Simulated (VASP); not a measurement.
**ZnCdSO: structure and properties in VASP**

Aim: relax ZnCdSO, then compute properties on the relaxed cell. The steps: rough relaxation of the start cell, relaxing cell and atoms (optB86b-vdW), single point with fields (optB86b-vdW), band structure (optB86b-vdW), total and projected DOS (optB86b-vdW), core-level energies (optB86b-vdW), volume scan with optB86b-vdW, fit for optB86b-vdW and bands along the symmetry lines (optB86b-vdW), changed input. The cell is invented: it takes the structure of a Materials Project entry for ZnCdSeS (space group 156 there), with some of its atoms replaced by other elements, volume scaled by an estimate. It may not be a known or stable phase.

Program: VASP 6.6.1. Level of theory: optB86b-vdW; plane waves and PAW (Cd, Zn, S, O); invented cell. Results are calculated unless marked as measured.

**1. Starting point**

Before any relaxation, the start is as follows. The structure is trigonal, space group P3m1 (No. 156). The conventional cell has a = 3.775 Å, b = 3.775 Å, c = 6.275 Å, α = 90.00°, β = 90.00°, γ = 120.00°. Nearest to Cd lie 1 S at 2.35 Å and 3 O at 2.41 Å. Nearest to Zn lie 3 S at 2.26 Å and 1 O at 2.28 Å. Nearest to S lie 3 Zn at 2.26 Å and 1 Cd at 2.35 Å. Nearest to O lie 1 Zn at 2.28 Å and 3 Cd at 2.41 Å. It derives from ZnCdSeS. it takes the structure of a Materials Project entry for ZnCdSeS (space group 156 there), with some of its atoms replaced by other elements, volume scaled by an estimate. Farther neighbours and most contacts between anions are not listed.

Coordinates:

```
Cd Zn S O
1.0
     3.77505    0.00000    0.00000
    -1.88752    3.26929    0.00000
     0.00000    0.00000    6.27500
Cd Zn S O
1 1 1 1
Cartesian
  0.0000 0.0000 3.2440
  0.0000 2.1795 6.2091
  0.0000 0.0000 5.5971
  0.0000 2.1795 2.2186
```

**2. Rough relaxation of the start cell**

The start is only an estimate, so a cheap relaxation brings it near a minimum before any careful run. optB86b-vdW pairs nonlocal correlation with a less repulsive exchange of B86b form. LUSE_VDW switches on a nonlocal correlation term for dispersion.

INCAR

```
SYSTEM = ZnCdSO
PREC = Normal
ENCUT = 520
EDIFF = 1E-05
NELM = 60
ISMEAR = 0
SIGMA = 0.05
LREAL = .FALSE.
ALGO = Fast
GGA = MK
AGGAC = 0
LUSE_VDW = .TRUE.
PARAM1 = 0.1234
PARAM2 = 1
LASPH = .TRUE.
NBANDS = 24
LORBIT = 11
LWAVE = .FALSE.
LCHARG = .FALSE.
KPAR = 2
IBRION = 2
NSW = 40
ISIF = 3
EDIFFG = -0.04
```

POSCAR

```
ZnCdSO
1.0
    3.7750460000      0.0000000000      0.0000000000
   -1.8875230000      3.2692860000      0.0000000000
    0.0000000000      0.0000000000      6.2749960000
Cd Zn S O
1 1 1 1
Direct
    0.0000000000      0.0000000000      0.5169700000
    0.3333333300      0.6666666700      0.9895030000
    0.0000000000      0.0000000000      0.8919620000
    0.3333333300      0.6666666700      0.3535650000
```

KPOINTS

```
Automatic mesh
0
Gamma
5 5 3
0 0 0
```

The projector-augmented-wave data sets are Cd, Zn, S and O (PBE family, release 64).

On the command line:

```sh
mpirun -np 2 vasp_std
```

The program printed:

```text
[banner, memory and clock lines left out]
running    2 mpi-ranks, on    1 nodes
 distrk:  each k-point on    1 cores,    2 groups
 distr:  one band on    1 cores,    1 groups

 POSCAR found type information on POSCAR CdZnS O
 POSCAR found :  4 types and       4 ions
|                                                                             |
|               ----> ADVICE to this user running VASP <----                  |
|                                                                             |
|     You have switched on vdW-DFT.                                           |
|     This routine was written and supplied by Jiri Klimes. We recommend      |
|     that you carefully read and cite the following publications:            |
|       J. Klimes, D.R. Bowler, A. Michelides                                 |
|          J. Phys.: Cond Matt. 22 022201 (2010)                              |
|       J. Klimes, D.R. Bowler, A. Michelides                                 |
|          Phys. Rev. B. 83, 195131 (2011)                                    |
|     and references therein.                                                 |
|                                                                             |

|                                                                             |
|               ----> ADVICE to this user running VASP <----                  |
|                                                                             |
|     You enforced a specific xc type in the INCAR file but a different       |
|     [... a line on the potential file left out ...]
|     I HOPE YOU KNOW WHAT YOU ARE DOING!                                     |
|                                                                             |

 LDA part: xc-table for (Slater+PW92), standard interpolation
 POSCAR, INCAR and KPOINTS ok, starting setup
 FFT: planning ... GRIDC
 FFT: planning ... GRID_SOFT
 FFT: planning ... GRID
 WAVECAR not read
 entering main loop
       N       E                     dE             d eps       ncg     rms          rms(c)
DAV:   1     0.286913867088E+03    0.28691E+03   -0.17861E+04   576   0.165E+03
DAV:   2     0.160872805380E+02   -0.27083E+03   -0.25892E+03   632   0.387E+02
DAV:   3    -0.720111629860E+01   -0.23288E+02   -0.23107E+02   728   0.115E+02
DAV:   4    -0.755204054923E+01   -0.35092E+00   -0.35076E+00   632   0.151E+01
DAV:   5    -0.755667947106E+01   -0.46389E-02   -0.46387E-02   736   0.165E+00    0.126E+01
RMM:   6    -0.508185410594E+01    0.24748E+01   -0.96977E+00   576   0.159E+01    0.110E+01
RMM:   7    -0.468644132084E+01    0.39541E+00   -0.11563E+00   576   0.681E+00    0.563E+00
RMM:   8    -0.462401876124E+01    0.62423E-01   -0.34512E-01   576   0.366E+00    0.135E+00
RMM:   9    -0.462659619721E+01   -0.25774E-02   -0.54521E-02   576   0.201E+00    0.369E-01
RMM:  10    -0.462671470238E+01   -0.11851E-03   -0.12239E-02   595   0.755E-01    0.208E-01
RMM:  11    -0.462701152234E+01   -0.29682E-03   -0.31300E-03   596   0.340E-01    0.538E-02
RMM:  12    -0.462702627885E+01   -0.14757E-04   -0.57928E-04   587   0.166E-01    0.406E-02
RMM:  13    -0.462705361089E+01   -0.27332E-04   -0.21037E-04   548   0.115E-01    0.113E-02
RMM:  14    -0.462705844044E+01   -0.48295E-05   -0.58071E-05   481   0.504E-02
   1 F= -.46270584E+01 E0= -.46270584E+01  d E =-.462706E+01
 curvature:   0.00 expect dE= 0.000E+00 dE for cont linesearch  0.000E+00
 trial: gam= 0.00000 g(F)=  0.733E+00 g(S)=  0.101E+00 ort = 0.000E+00 (trialstep = 0.100E+01)
 search vector abs. value=  0.834E+00
 bond charge predicted
       N       E                     dE             d eps       ncg     rms          rms(c)
DAV:   1    -0.622511822588E+01   -0.15981E+01   -0.30265E+02   576   0.115E+02    0.869E+00
RMM:   2    -0.534685101777E+01    0.87827E+00   -0.67229E+00   576   0.198E+01    0.329E+00
RMM:   3    -0.524421762857E+01    0.10263E+00   -0.85856E-01   576   0.799E+00    0.190E+00
RMM:   4    -0.522538749287E+01    0.18830E-01   -0.21749E-01   589   0.369E+00    0.125E+00
RMM:   5    -0.522219996674E+01    0.31875E-02   -0.53326E-02   576   0.223E+00    0.665E-01
RMM:   6    -0.522059076458E+01    0.16092E-02   -0.14807E-02   580   0.940E-01    0.176E-01
RMM:   7    -0.522088565772E+01   -0.29489E-03   -0.37482E-03   576   0.458E-01    0.120E-01
RMM:   8    -0.522091835986E+01   -0.32702E-04   -0.75918E-04   605   0.231E-01    0.481E-02
RMM:   9    -0.522093591446E+01   -0.17555E-04   -0.19440E-04   565   0.103E-01    0.212E-02
RMM:  10    -0.522094037354E+01   -0.44591E-05   -0.46423E-05   451   0.522E-02
   2 F= -.52209404E+01 E0= -.52209404E+01  d E =-.593882E+00
[...]
3 F= -.53403253E+01 E0= -.53403242E+01  d E =-.713267E+00
[...]
4 F= -.53500227E+01 E0= -.53500227E+01  d E =-.722964E+00
[...]
5 F= -.54538202E+01 E0= -.54537383E+01  d E =-.103797E+00
[...]
6 F= -.54632940E+01 E0= -.54632749E+01  d E =-.113271E+00
[...]
7 F= -.54769513E+01 E0= -.54769342E+01  d E =-.136574E-01
[...]
8 F= -.54770648E+01 E0= -.54770472E+01  d E =-.137709E-01
 curvature:  -0.65 expect dE=-0.233E-02 dE for cont linesearch -0.782E-05
 trial: gam= 0.19930 g(F)=  0.961E-03 g(S)=  0.264E-02 ort =-0.537E-03 (trialstep = 0.112E+01)
 search vector abs. value=  0.433E-02
 bond charge predicted
       N       E                     dE             d eps       ncg     rms          rms(c)
DAV:   1    -0.550512926830E+01   -0.28059E-01   -0.10001E+00   608   0.112E+01    0.126E+00
RMM:   2    -0.548121811130E+01    0.23911E-01   -0.11382E-01   576   0.327E+00    0.481E-01
RMM:   3    -0.547949770165E+01    0.17204E-02   -0.12367E-02   576   0.896E-01    0.315E-01
RMM:   4    -0.547898837332E+01    0.50933E-03   -0.30215E-03   578   0.459E-01    0.197E-01
RMM:   5    -0.547884772553E+01    0.14065E-03   -0.79613E-04   576   0.276E-01    0.574E-02
RMM:   6    -0.547884543773E+01    0.22878E-05   -0.19471E-04   577   0.104E-01    0.173E-02
RMM:   7    -0.547884980165E+01   -0.43639E-05   -0.44945E-05   471   0.546E-02
   9 F= -.54788498E+01 E0= -.54788293E+01  d E =-.178496E-02
 trial-energy change:   -0.001785  1 .order   -0.002019   -0.003901   -0.000137
 step:   1.1845(harm=  1.1579)  dis= 0.00660  next Energy=    -5.478854 (dE=-0.179E-02)
 reached required accuracy - stopping structural energy minimisation
```

Wall time 5.3 min (2 MPI ranks of Intel Xeon Platinum 8259CL at 2.50GHz (Skylake/Cascade Lake), shared host); peak memory 0.65 GiB.

Lines that name or quote the potential files are left out of all logs, and their timing lines are given in words.

From OUTCAR (step 2):

```text
ion  position               nearest neighbor table
   1  0.000  0.000  0.517-   3 2.35   4 2.41   4 2.41   4 2.41
   2  0.333  0.667  0.990-   3 2.26   3 2.26   3 2.26   4 2.28
   3  0.000  0.000  0.892-   2 2.26   2 2.26   2 2.26   1 2.35
   4  0.333  0.667  0.354-   2 2.28   1 2.41   1 2.41   1 2.41

  LATTYP: Found a hexagonal cell.
 ALAT       =     3.7750460000
 C/A-ratio  =     1.6622303410

 Subroutine GETGRP returns: Found  6 space group operations
 (whereof  6 operations were pure point group operations)

The static configuration has the point symmetry C_3v.

 Found     12 irreducible k-points:

   k-points           NKPTS =     12   k-points in BZ     NKDIM =     12   number of bands    NBANDS=     24

   dimension x,y,z NGX =    24 NGY =   24 NGZ =   36
   dimension x,y,z NGXF=    48 NGYF=   48 NGZF=   72

   ENCUT  =  520.0 eV  38.22 Ry    6.18 a.u.   7.02  7.02 11.67*2*pi/ulx,y,z

   NELECT =      36.0000    total number of electrons

 k-points in reciprocal lattice and weights: Automatic mesh
   0.00000000  0.00000000  0.00000000       0.013
   0.20000000  0.00000000  0.00000000       0.080
   0.40000000  0.00000000  0.00000000       0.080
   0.20000000  0.20000000  0.00000000       0.080
   0.40000000  0.20000000  0.00000000       0.080
   0.00000000  0.00000000  0.33333333       0.027
   0.20000000  0.00000000  0.33333333       0.080
   0.00000000  0.20000000  0.33333333       0.080
   0.40000000  0.00000000  0.33333333       0.080
   0.00000000  0.40000000  0.33333333       0.080
   0.20000000  0.20000000  0.33333333       0.160
   0.40000000  0.20000000  0.33333333       0.160

 average (electrostatic) potential at core
       1 -38.8511       2 -36.4484       3 -89.1398       4 -72.9937

 E-fermi :   1.5031

 k-point     1 :       0.0000    0.0000    0.0000
  band No.  band energies     occupation
    ...
     14       0.1850      2.00000
     15       0.1850      2.00000
     16       0.9208      2.00000
     17       1.4087      1.99242
     18       1.4087      1.99242
     19       1.5889      0.01516
     20       5.1918      0.00000
     21       8.7227      0.00000
     22       8.7227      0.00000
     23       9.1974      0.00000
    ...

 k-point     2 :       0.2000    0.0000    0.0000
  band No.  band energies     occupation
    ...
     14      -0.9871      2.00000
     15      -0.2629      2.00000
     16      -0.1971      2.00000
     17       0.6953      2.00000
     18       1.0592      2.00000
     19       3.0220      0.00000
     20       6.3506      0.00000
     21       8.0040      0.00000
     22       8.9424      0.00000
     23       9.6543      0.00000
    ...

 k-point     3 :       0.4000    0.0000    0.0000
  band No.  band energies     occupation
    ...
     14      -2.0409      2.00000
     15      -1.5251      2.00000
     16      -0.8167      2.00000
     17       0.0057      2.00000
     18       0.5750      2.00000
     19       4.8382      0.00000
     20       5.9419      0.00000
     21       6.9935      0.00000
     22       7.8501      0.00000
     23      10.0533      0.00000
    ...

Total vdW correction in eV:      7.2880171

  Total       -0.0113640     -0.0113640     -0.0094691      0.0000000      0.0000000      0.0000000
  in kB       -0.2513833     -0.2513833     -0.2094649      0.0000000      0.0000000      0.0000000
  external PRESSURE =      -0.2374105 kB  Pullay stress =       0.0000000 kB

  energy-cutoff  :      520.00
  volume of cell :       72.43
      direct lattice vectors                 reciprocal lattice vectors
     3.740357829 -0.000000000  0.000000000     0.267354100  0.154356949 -0.000000000
    -1.870178915  3.239245154  0.000000000     0.000000000  0.308713899 -0.000000000
     0.000000000  0.000000000  5.977922452    -0.000000000 -0.000000000  0.167282197

 POSITION                                       TOTAL-FORCE (eV/Angst)
 -----------------------------------------------------------------------------------
      0.00000      0.00000      2.79496        -0.000000     -0.000000     -0.023058
     -0.00000      2.15950      0.18213         0.000000      0.000000      0.031337
     -1.87018      3.23925      5.34150         0.000000      0.000000      0.009438
     -0.00000      2.15950      2.15473        -0.000000     -0.000000     -0.017717
 -----------------------------------------------------------------------------------
    total drift:                                0.000030     -0.000024     -0.001147

  FREE ENERGIE OF THE ION-ELECTRON SYSTEM (eV)
  ---------------------------------------------------
  free  energy   TOTEN  =        -5.4788498016 eV

  energy  without entropy=       -5.4788088011  energy(sigma->0) =       -5.47882930

Total vdW correction in eV:      7.2881358

 reached required accuracy - stopping structural energy minimisation

 total charge
# of ion       s       p       d       tot
------------------------------------------
    1        0.367   0.269   9.606  10.243
    2        0.520   0.509   9.832  10.862
    3        1.321   2.437   0.000   3.758
    4        1.552   3.373   0.000   4.925
--------------------------------------------------
tot          3.760   6.588  19.439  29.787

[... 3 further parts left out ...]
```

CONTCAR:

```
ZnCdSO
   1.00000000000000
     3.7403578291534343   -0.0000000000000000    0.0000000000000000
    -1.8701789145767171    3.2392451542321168    0.0000000000000000
     0.0000000000000000    0.0000000000000000    5.9779224523380803
  Cd              Zn              S               O
     1     1     1     1
Direct
     0.0000000000000000    0.0000000000000000    0.4675475777769103
     0.3333333300000021    0.6666666699999979    0.0304674121035213
     0.0000000000000000    1.0000000000000000    0.8935370777789059
     0.3333333300000021    0.6666666699999979    0.3604479323406649
```

The gap is read on the k-mesh alone, so it is an upper bound where the band edges lie off the mesh. This relaxation is a rough one on cheap settings, only to bring the start near its minimum. The PAW data sets were made with PBE, which is usual practice but a small mismatch for other functionals. The run keeps the 6 symmetry operations of its start, so it cannot find a distortion of lower symmetry.

The steps of the relaxation:

| step | energy less that of the first step (eV) | largest force (eV/Å) | pressure (GPa) | volume (Å³) |
| --- | --- | --- | --- | --- |
| 1 | 0.0000 | 3.1092 | -3.43 | 77.44 |
| 2 | -0.5939 | 1.7094 | -0.35 | 72.89 |
| 3 | -0.7133 | 1.0186 | 5.28 | 69.01 |
| 4 | -0.7230 | 1.0712 | 3.62 | 69.87 |
| 5 | -0.8268 | 0.7683 | -0.10 | 73.04 |
| 6 | -0.8362 | 0.5315 | 0.35 | 72.32 |
| 7 | -0.8499 | 0.1115 | -0.23 | 72.97 |
| 8 | -0.8500 | 0.1084 | -0.57 | 73.06 |
| 9 | -0.8518 | 0.0313 | -0.02 | 72.43 |

| conventional cell, symmetrised | before | after | change |
| --- | --- | --- | --- |
| a (Å) | 3.775 | 3.740 | -0.9 % |
| b (Å) | 3.775 | 3.740 | -0.9 % |
| c (Å) | 6.275 | 5.978 | -4.7 % |
| volume (Å³/atom) | 19.36 | 18.11 | -6.5 % |

The atoms that moved most (Å, as changes of fractional coordinates times the final cell):

| atom | dx | dy | dz | length |
| --- | --- | --- | --- | --- |
| Cd1 | 0.000 | 0.000 | -0.295 | 0.295 |
| Zn2 | 0.000 | 0.000 | 0.245 | 0.245 |
| O4 | 0.000 | 0.000 | 0.041 | 0.041 |
| S3 | 0.000 | 0.000 | 0.009 | 0.009 |

The relaxed structure:

```xyz
4
Lattice="3.7404 0.0000 0.0000 -1.8702 3.2392 0.0000 0.0000 0.0000 5.9779" Properties=species:S:1:pos:R:3 pbc="T T T"
Cd    0.0000    0.0000    2.7950
Zn    0.0000    2.1595    6.1601
S     0.0000    0.0000    5.3415
O     0.0000    2.1595    2.1547
```

A gap read on the k-mesh alone can miss the band edges.

This step gave:

```yaml
electrons: 36
bands: 24
irreducible_k_points: 12
symmetry_operations: 6
free_energy_toten: -5.479 eV
fermi_energy: 1.503 eV
pressure: -0.02374 GPa
metallic: no
valence_top_at_k: 0, 0, 0
conduction_bottom_at_k: 0, 0, 0
least_direct_gap_at_k: 0, 0, 0
scf_cycles_over_all_ionic_steps: 78
gap_on_the_k_mesh: 0.1802 eV
least_direct_gap_on_the_k_mesh: 0.1802 eV
```

It ends with a largest force of 0.031 eV/Å and a pressure of -0.02 GPa.

[end of part 1 of 5]

[Lines on the potential files, build, host, timing and source positions are cut from VASP's logs without a mark.]

[Logs are printed without paths, hosts, clocks, repeated set-up lines and the standing remarks that a program may print on its own settings, such as how far it seeks lower states.]

[Hosts, paths, dates, database ids (printed as entryN), source tags and the programs' standing remarks are cut or masked in the printed files.]

[A measured line is paired with the nearest computed mode of its activity, which favours agreement.]

[In band tables of VASP the shares of atoms and orbitals are scaled to a sum of 1 inside the atoms' spheres.]
